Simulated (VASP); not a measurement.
Wanted: the native input for a VASP 6.6.1 run.

| Item | Value |
| --- | --- |
| Task | density of states |
| Functional | PBEsol |
| Potentials or basis | VASP PAW PBE potentials, release 64 (Be, Ru_pv) |
| Cutoff | 520 eV |
| k mesh | 12 × 12 × 1 |
| Occupations | fermi-dirac, width 0.05 eV |
| Spin | no spin polarisation |
| Hubbard terms | Ru d U = 2 eV |
| Dipole correction | yes |
| k mesh for the DOS | 18 × 18 × 1 |
| Occupations for the DOS | tetrahedron |
| Further INCAR settings | ALGO = Normal; EDIFF = 1e-07 |

Sheet: Be2Ru, a sheet with vacuum.

```
Be Ru
1.0
     2.60110    0.00000    0.00000
    -1.30055    2.25262    0.00000
     0.00000    0.00000   30.88376
Be Ru
2 1
Direct
  0.33333 0.66667 0.33448
  0.66667 0.33333 0.21597
  0.00000 0.00000 0.27523
```

The cell was built by a generator and needn't be a form met in nature.

The input as run:

POSCAR

```
Be2Ru
1.0
    2.6011000000      0.0000000000      0.0000000000
   -1.3005500000      2.2526200000      0.0000000000
    0.0000000000      0.0000000000     30.8837600000
Be Ru
2 1
Direct
    0.3333300000      0.6666700000      0.3344800000
    0.6666700000      0.3333300000      0.2159700000
    0.0000000000      0.0000000000      0.2752300000
```

INCAR.step1

```
SYSTEM = Be2Ru
PREC     = Accurate       ! precision mode
ENCUT    = 520            ! plane-wave cutoff, eV
EDIFF    = 1E-7           ! SCF threshold, eV
ISMEAR   = -1             ! smearing method
SIGMA    = 0.05           ! smearing width, eV
LREAL    = .False.        ! projectors in reciprocal space
LASPH    = .True.         ! aspherical terms in the spheres
NELM     = 80             ! most SCF steps
ALGO     = Normal         ! electronic algorithm
ISIF     = 2              ! what is computed and relaxed
LWAVE    = .False.        ! write WAVECAR
LCHARG   = .True.         ! write CHGCAR
LMAXMIX  = 4              ! l up to which the mixer works
LDAU     = .True.         ! DFT+U
LDAUTYPE = 2            
LDAUL    = -1 2           ! shell
LDAUU    = 0 2            ! U, eV
LDAUJ    = 0 0          
LDAUPRINT= 1            
LDIPOL   = .True.       
IDIPOL   = 3            
DIPOL    = 0.5 0.5 0.275
GGA      = PS             ! functional
```

KPOINTS.step1

```
Automatic mesh
0
Gamma
  12 12 1
  0 0 0
```

INCAR.step2

```
SYSTEM = Be2Ru
PREC     = Accurate       ! precision mode
ENCUT    = 520            ! plane-wave cutoff, eV
EDIFF    = 1E-7           ! SCF threshold, eV
ISMEAR   = -5             ! smearing method
SIGMA    = 0.05           ! smearing width, eV
LREAL    = .False.        ! projectors in reciprocal space
LASPH    = .True.         ! aspherical terms in the spheres
NELM     = 80             ! most SCF steps
ALGO     = Normal         ! electronic algorithm
ISIF     = 2              ! what is computed and relaxed
LWAVE    = .False.        ! write WAVECAR
LCHARG   = .False.        ! write CHGCAR
LMAXMIX  = 4              ! l up to which the mixer works
LDAU     = .True.         ! DFT+U
LDAUTYPE = 2            
LDAUL    = -1 2           ! shell
LDAUU    = 0 2            ! U, eV
LDAUJ    = 0 0          
LDAUPRINT= 1            
LDIPOL   = .True.       
IDIPOL   = 3            
DIPOL    = 0.5 0.5 0.275
GGA      = PS             ! functional
LORBIT   = 11             ! projections on sites
NEDOS    = 2001           ! points of the DOS
ICHARG   = 11             ! starting density
```

KPOINTS.step2

```
Automatic mesh
0
Gamma
  18 18 1
  0 0 0
```

Potentials or basis: VASP PAW PBE potentials, release 64 (Be, Ru_pv).

Run with:

```console
$ cat potpaw_PBE.64/Be/POTCAR potpaw_PBE.64/Ru_pv/POTCAR > POTCAR
$ cp INCAR.step1 INCAR
$ cp KPOINTS.step1 KPOINTS
$ mpirun -np 1 vasp_std > vasp.out
$ cp INCAR.step2 INCAR
$ cp KPOINTS.step2 KPOINTS
$ mpirun -np 1 vasp_std > vasp.out
```

Results of the run:

* Valence electrons inside the program's atomic spheres: Be 0.91; Ru 12.91

Caveat: U without spin polarisation on a metal has little footing; the U is typed as a test and isn't derived for this compound.

Run time: 3.5 min on 1 thread of Intel(R) Xeon(R) Platinum 8488C (Sapphire Rapids), on a shared host, peak memory 0.43 GiB.
